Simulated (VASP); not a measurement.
These are PBE GGA, VASP's PBE PAW potentials (set 64) (plane waves; VASP) values and carry that method's errors.

The input files of a VASP run:

**POSCAR**
```
BN
1.0
  0.0000000000   1.8436500000   1.8436500000
  1.8436500000   0.0000000000   1.8436500000
  1.8436500000   1.8436500000   0.0000000000
B N
1 1
Direct
 -0.0189840805   0.0189840805   0.0461041955
  0.2500000000   0.2500000000   0.2500000000
```

File KPOINTS:
```
K-points
0
gamma
9 9 9
0 0 0
```

### INCAR
```
ISIF = 2   # forces and stress, cell fixed
ISMEAR = 0
SYSTEM = BN
IBRION = 2
NELM = 100   # most electronic steps
NSW = 40
GGA = PE
ENCUT = 520   # plane-wave cut-off (eV)
SIGMA = 0.05
EDIFF = 1E-6   # SCF stop (eV)
LREAL = .FALSE.   # projection in real space or not
EDIFFG = -0.01
LASPH = .TRUE.
LCHARG = .FALSE.
ALGO = Normal   # blocked Davidson
PREC = Accurate
LWAVE = .FALSE.
```

POTCAR, in this order: B N (PBE.64 set). Program: vasp_std.

### Question
What will the output report for the number of irreducible k-points (NKPTS), number of bands (NBANDS), largest plane-wave count, number of space-group operations, FFT grid (NGX, NGY, NGZ)?

### Answer

```yaml
number of irreducible k-points (NKPTS): 365
number of bands (NBANDS): 8
largest_plane_wave_count: 347
number_of_space_group_operations: 1
FFT grid (NGX, NGY, NGZ): 20 × 20 × 20
```

The compound is BN in the zinc blende structure. In the starting cell atoms are displaced from their ideal sites. This run relaxes the ions in a fixed cell.
